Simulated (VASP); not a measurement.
Shape and ions are relaxed at each volume.

Input:

AlB$_{2}$ has the hexagonal space group P6/mmm (No. 191), Pearson symbol hP3. Lattice parameters: a = b = 2.9898 Å, c = 3.2666 Å, α = β = 90.00°, γ = 120.00°. Al on 1a is coordinated by 12 B at 2.376 Å and 6 Al at 2.990 Å. B on 2d has 3 B at 1.726 Å and 6 Al at 2.376 Å. (Neighbours: up to the widest gap in distance over summed covalent radii, below 1.35, at either atom; cation-cation and far metal-metal contacts left out.)

Computed with r2SCAN meta-GGA, VASP's PBE PAW potentials (set 64) (plane waves; VASP). Settings: 520 eV cut-off, 12×12×9 Γ-centred mesh, first-order Methfessel-Paxton smearing of 0.10 eV, potentials Al B.

**Question.** Give the energy at these volumes per atom, relative to the lowest: 7.93, 8.18, 8.43, 8.69, 8.94 Å³.

**Answer.** 20.7, 4.9, 0.0, 4.5, 16.2 meV/atom. A third-order Birch-Murnaghan fit gives B0 = 191 GPa and B0′ = 5.7.

The compound is AlB2 in the AlB2 type structure. It was relaxed first.
